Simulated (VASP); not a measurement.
Consider the following.

```
AlB2
1.0
    1.48979    -2.58039     0.00000
    1.48979     2.58039     0.00000
    0.00000     0.00000     3.23939
Al B
1 2
Cartesian
  2.97958   0.00000   0.00000
  1.48979   0.86013   1.61969
  1.48979  -0.86013   1.61969
```

The numbers are results of PBE GGA with D4 dispersion, VASP's PBE PAW potentials (set 64) (plane waves; VASP), not measurements. Numerical set-up: 520 eV cut-off, Gaussian smearing of 0.050 eV, potentials Al B.

**Question.** Estimate the band gap (along the path) with the smallest direct gap where there is one.

**Answer.** 
| Item | Value |
|---|---|
| band gap (along the path) | none (metal, semimetal or under 0.01 eV) |

The compound is AlB2 in the AlB2 type structure. It was relaxed first. The electron count is odd and the run is not spin-polarised, which forces a metal.
